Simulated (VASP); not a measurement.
VASP ran on this input.

### POSCAR
```
Sn
1
    0.0000000000     3.3093900000     3.3093900000
    3.3093900000     0.0000000000     3.3093900000
    3.3093900000     3.3093900000     0.0000000000
Sn
2
Selective dynamics
Direct
 -0.0105759672   0.0105759672   0.0256844917 F F F
  0.2500000000   0.2500000000   0.2500000000 F F F
```

**INCAR**
```
SYSTEM = Sn
PREC = Accurate
ENCUT = 400
EDIFF = 1E-6
NELM = 100
ALGO = Normal
LREAL = .FALSE.
LASPH = .TRUE.
ISMEAR = 0
SIGMA = 0.05
GGA = PE
LMAXMIX = 4
LWAVE = .FALSE.
LCHARG = .FALSE.
ISIF = 2
IBRION = 2
NSW = 40
EDIFFG = -0.01
```

File KPOINTS:
```
Automatic mesh
0
Gamma
5 5 5
0 0 0
```

POTCAR, in this order: Sn_d (PBE.64 set). Program: vasp_std.

The run wrote:

### standard output
```
 POSCAR found type information on POSCAR Sn
 POSCAR found :  1 types and       2 ions
 Reading from existing POTCAR
 Reading from existing POTCAR
 LDA part: xc-table for (Slater+PW92), standard interpolation
 POSCAR, INCAR and KPOINTS ok, starting setup
 WAVECAR not read
 entering main loop
       N       E                     dE             d eps       ncg     rms          rms(c)
DAV:   1     0.189871713662E+03    0.18987E+03   -0.13169E+04  2272   0.189E+03
DAV:   2     0.103916000172E+02   -0.17948E+03   -0.17741E+03  2272   0.393E+02
DAV:   3    -0.705686932159E+01   -0.17448E+02   -0.17351E+02  2548   0.138E+02
DAV:   4    -0.759233724122E+01   -0.53547E+00   -0.53418E+00  2538   0.265E+01
DAV:   5    -0.761239190701E+01   -0.20055E-01   -0.20053E-01  3078   0.470E+00    0.301E+00
DAV:   6    -0.757630976979E+01    0.36082E-01   -0.27497E-02  2682   0.235E+00    0.177E+00
DAV:   7    -0.755917034111E+01    0.17139E-01   -0.49267E-02  2352   0.254E+00    0.169E-01
DAV:   8    -0.756108778943E+01   -0.19174E-02   -0.57168E-03  2388   0.999E-01    0.603E-02
DAV:   9    -0.756156939352E+01   -0.48160E-03   -0.69721E-04  2816   0.173E-01    0.187E-02
DAV:  10    -0.756158403965E+01   -0.14646E-04   -0.47855E-05  2730   0.699E-02    0.580E-03
DAV:  11    -0.756158913368E+01   -0.50940E-05   -0.91951E-06  1852   0.246E-02    0.186E-03
DAV:  12    -0.756158923623E+01   -0.10255E-06   -0.35570E-07  1458   0.904E-03
   1 F= -.75615892E+01 E0= -.75609019E+01  d E =-.756159E+01
 curvature:   0.00 expect dE= 0.000E+00 dE for cont linesearch  0.000E+00
 trial: gam= 0.00000 g(F)=  0.000E+00 g(S)=  0.000E+00 ort = 0.000E+00 (trialstep = 0.100E+01)
 search vector abs. value=  0.100E-09
 reached required accuracy - stopping structural energy minimisation
```

### OUTCAR
```
------------------------ aborting loop because EDIFF is reached ----------------------------------------
  FORCE on cell =-STRESS in cart. coord.  units (eV):
  Direction    XX          YY          ZZ          XY          YZ          ZX
  --------------------------------------------------------------------------------------
  Total        0.4134116      0.4775039      0.5159352      0.0270566      1.0314766      0.4237383
  in kB        9.1373329     10.5539165     11.4033350      0.5980121     22.7979678      9.3655760
  external PRESSURE =      10.3648615 kB  Pullay stress =       0.0000000 kB
  volume of cell :       72.49
      direct lattice vectors                 reciprocal lattice vectors
     0.000000000  3.309390000  3.309390000    -0.151085245  0.151085245  0.151085245
     3.309390000  0.000000000  3.309390000     0.151085245 -0.151085245  0.151085245
     3.309390000  3.309390000  0.000000000     0.151085245  0.151085245 -0.151085245
 POSITION                                       TOTAL-FORCE (eV/Angst)
 -----------------------------------------------------------------------------------
      0.12000      3.35939      3.30939        -0.758620     -0.319033     -0.118009
      1.65470      1.65470      1.65470         0.758620      0.319033      0.118009
 -----------------------------------------------------------------------------------
    total drift:                               -0.000015     -0.000002      0.000003
  FREE ENERGIE OF THE ION-ELECTRON SYSTEM (eV)
  ---------------------------------------------------
  free  energy   TOTEN  =        -7.5615892362 eV

  energy  without entropy=       -7.5602145435  energy(sigma->0) =       -7.56090189

 reached required accuracy - stopping structural energy minimisation
```
(Selected blocks of OUTCAR.)

**Question.** The run ends quietly. Is anything wrong with it?

**Answer.** The cause: selective dynamics freezes every atom. The run ends without an error. Against the sound run, the energy per atom (σ→0) rises by 0.028 eV/atom; the pressure rises by 0.31 GPa; the largest force goes up by 0.826 eV/Å. To mend it, correct POSCAR.
File POSCAR:
```
Sn
1
    0.0000000000     3.3093900000     3.3093900000
    3.3093900000     0.0000000000     3.3093900000
    3.3093900000     3.3093900000     0.0000000000
Sn
2
Direct
 -0.0105759672   0.0105759672   0.0256844917
  0.2500000000   0.2500000000   0.2500000000
```
The mended run (PBE GGA, plane waves, VASP's PBE PAW potentials (set 64)) converges, and its OSZICAR ends with
```
   8 F= -.76171972E+01 E0= -.76164786E+01  d E =-.314665E-04
```

The compound is Sn in the diamond structure, grey tin, stable below 13 °C. The cell was not relaxed at this level, atoms are displaced from their ideal sites.
